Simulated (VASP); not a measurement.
All values below come from PW91 GGA, VASP's PBE PAW potentials (set 64) (plane waves; VASP).

The input files of a VASP run:

INCAR:
```
SYSTEM=MnSb
PREC=Accurate; ENCUT=520; LREAL=.False.
LASPH=.True.
EDIFF=1E-7; NELM=100; ALGO=Normal
LMAXMIX=4
ISMEAR=-5
GGA=91
MAGMOM=3.0 3.0 -0.1 -0.1
ISPIN=2
ISIF=2
LWAVE=.False.; LCHARG=.True.; LORBIT=11
NEDOS=601
LEFG=.True.
```

**KPOINTS**
```
Regular mesh
0
Gamma
 10 10 6
```

File POSCAR:
```
MnSb
11.1469190
  0.1819262852  -0.3151055762   0.0000000000
  0.1819262852   0.3151055762   0.0000000000
  0.0000000000   0.0000000000   0.5000000082
Mn Sb
2 2
Cart
  0.0000000000   0.0000000000   0.2500000041
  0.0000000000   0.0000000000   0.0000000000
  0.1819262852   0.1050354021   0.1250000020
  0.1819262852  -0.1050354021   0.3750000061
```

POTCAR, in this order: Mn_pv Sb (PBE.64 set). Program: vasp_std.

The resulting files:

File OSZICAR:
```
       N       E                     dE             d eps       ncg     rms          rms(c)
DAV:   1     0.312797013343E+03    0.31280E+03   -0.19021E+04  6296   0.144E+03
DAV:   2    -0.104904602961E+02   -0.32329E+03   -0.31300E+03  5773   0.396E+02
DAV:   3    -0.274981883487E+02   -0.17008E+02   -0.16451E+02  6911   0.980E+01
DAV:   4    -0.278738395648E+02   -0.37565E+00   -0.37424E+00  6119   0.141E+01
DAV:   5    -0.278813218508E+02   -0.74823E-02   -0.74881E-02  6548   0.236E+00    0.148E+01
DAV:   6    -0.294643319693E+02   -0.15830E+01   -0.34109E+01  6011   0.572E+01    0.198E+01
DAV:   7    -0.260170523171E+02    0.34473E+01   -0.14438E+01  5826   0.406E+01    0.583E+00
DAV:   8    -0.260868434163E+02   -0.69791E-01   -0.75207E-01  5801   0.459E+00    0.262E+00
DAV:   9    -0.260779587791E+02    0.88846E-02   -0.18125E-01  5972   0.350E+00    0.109E+00
DAV:  10    -0.260814916867E+02   -0.35329E-02   -0.11684E-02  6092   0.811E-01    0.675E-01
DAV:  11    -0.260816027848E+02   -0.11110E-03   -0.90983E-04  6243   0.236E-01    0.374E-01
DAV:  12    -0.260814209207E+02    0.18186E-03   -0.66957E-04  6504   0.223E-01    0.163E-01
DAV:  13    -0.260813314515E+02    0.89469E-04   -0.12157E-04  5983   0.890E-02    0.894E-02
DAV:  14    -0.260813444743E+02   -0.13023E-04   -0.20587E-05  6014   0.303E-02    0.333E-02
DAV:  15    -0.260813286377E+02    0.15837E-04   -0.20425E-06  6058   0.142E-02    0.121E-02
DAV:  16    -0.260813252849E+02    0.33528E-05   -0.28714E-07  5216   0.385E-03    0.265E-03
DAV:  17    -0.260813266773E+02   -0.13924E-05   -0.64981E-08  2944   0.195E-03    0.158E-03
DAV:  18    -0.260813269415E+02   -0.26421E-06   -0.15682E-08  2850   0.813E-04    0.790E-04
DAV:  19    -0.260813269684E+02   -0.26868E-07   -0.23314E-09  2841   0.397E-04
   1 F= -.26081327E+02 E0= -.26081327E+02  d E =0.000000E+00  mag=     5.9738
```

OUTCAR:
```
------------------------ aborting loop because EDIFF is reached ----------------------------------------
  FORCE on cell =-STRESS in cart. coord.  units (eV):
  Direction    XX          YY          ZZ          XY          YZ          ZX
  --------------------------------------------------------------------------------------
  Total        0.1153340      0.1153340      0.1248267      0.0000000      0.0000000      0.0000000
  in kB        2.3272975      2.3272976      2.5188483      0.0000000      0.0000000      0.0000000
  external PRESSURE =       2.3911478 kB  Pullay stress =       0.0000000 kB
  volume of cell :       79.40
      direct lattice vectors                 reciprocal lattice vectors
     2.027917565 -3.512456334  0.000000000     0.246558346 -0.142350524  0.000000000
     2.027917565  3.512456334  0.000000000     0.246558346  0.142350524  0.000000000
     0.000000000  0.000000000  5.573459591     0.000000000  0.000000000  0.179421773
 POSITION                                       TOTAL-FORCE (eV/Angst)
 -----------------------------------------------------------------------------------
      0.00000      0.00000      2.78673         0.000000     -0.000000      0.000000
      0.00000      0.00000      0.00000         0.000000      0.000000      0.000000
      2.02792      1.17082      1.39336        -0.000000     -0.000000     -0.000000
      2.02792     -1.17082      4.18009        -0.000000      0.000000     -0.000000
 -----------------------------------------------------------------------------------
    total drift:                               -0.000000      0.000000      0.000000
  FREE ENERGIE OF THE ION-ELECTRON SYSTEM (eV)
  ---------------------------------------------------
  free  energy   TOTEN  =       -26.0813269684 eV

  energy  without entropy=      -26.0813269684  energy(sigma->0) =      -26.08132697

 total charge

# of ion       s       p       d       tot
------------------------------------------
    1        0.287   6.238   5.114  11.638
    2        0.287   6.238   5.114  11.638
    3        1.132   1.296   0.053   2.481
    4        1.132   1.296   0.053   2.481
--------------------------------------------------
tot          2.836  15.068  10.333  28.237

 magnetization (x)

# of ion       s       p       d       tot
------------------------------------------
    1        0.027   0.024   2.957   3.008
    2        0.027   0.024   2.957   3.008
    3        0.000  -0.112   0.006  -0.106
    4        0.000  -0.112   0.006  -0.106
--------------------------------------------------
tot          0.054  -0.177   5.927   5.804

 Electric field gradients after diagonalization (V/A^2)
 (convention: |V_zz| > |V_xx| > |V_yy|)
----------------------------------------------------------------------
 ion       V_xx      V_yy      V_zz     asymmetry (V_yy - V_xx)/ V_zz
----------------------------------------------------------------------
   1      26.125    26.120   -52.245       0.000
   2      26.125    26.120   -52.245       0.000
   3     -25.453   -25.453    50.906       0.000
   4     -25.453   -25.453    50.906       0.000
```
(Selected blocks of OUTCAR.)

For a metal the tetrahedron method with Blöchl corrections gives inexact stress and forces.

The compound is MnSb in the NiAs type structure. It was relaxed first, which changed the volume by -7 %.
